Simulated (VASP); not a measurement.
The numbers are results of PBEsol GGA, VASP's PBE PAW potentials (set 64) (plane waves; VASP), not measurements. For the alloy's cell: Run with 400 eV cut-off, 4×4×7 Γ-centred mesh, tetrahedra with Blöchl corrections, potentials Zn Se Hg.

| end member | E (eV/atom) | V (Å³/atom) | gap (eV) |
|---|---|---|---|
| HgSe (zinc blende) | -2.4052 | 28.98 | 0.00 |
| ZnSe (zinc blende) | -3.3859 | 22.36 | 1.24 |

An ordered cell with a fraction 0.25 of the second end member relaxes to

Hg$_{3}$ZnSe$_{4}$ is taken in the orthorhombic space group Amm2 (No. 38), Pearson symbol oS16. Cell: a = 4.245 Å, b = 8.514 Å, c = 12.058 Å, α = β = γ = 90.00°. Zn on 2a is coordinated by 4 Se at 2.472–2.512 Å (tetrahedral). Se1 on 2b sees 2 Zn at 2.512 Å and 2 Hg at 2.670 Å (tetrahedral). Se2 on 4d sees 1 Zn at 2.472 Å and 3 Hg at 2.641–2.658 Å (tetrahedral). Se3 on 2b is coordinated by 4 Hg at 2.623–2.636 Å (tetrahedral). Hg1 on 4e is surrounded by 4 Se at 2.636–2.670 Å (tetrahedral). Hg2 on 2a is surrounded by 4 Se at 2.623–2.641 Å (tetrahedral). (Neighbours: up to the widest gap in distance over summed covalent radii, below 1.35, at either atom; cation-cation and far metal-metal contacts left out.)
(The calculation used a cell of 8 atoms; values per cell refer to that cell.)

Unless said otherwise, spin-orbit coupling is left out, though it shifts the bands of the heavy elements here.

Work out the deviation from a linear volume from the cell and the table, and estimate the mixing energy and the gap.

Its energy is -2.6301 eV/atom, so the mixing energy is 20 meV/atom. The volume of 27.24 Å³/atom lies -0.3 % from the linear mean. The cell is without a gap at this level.
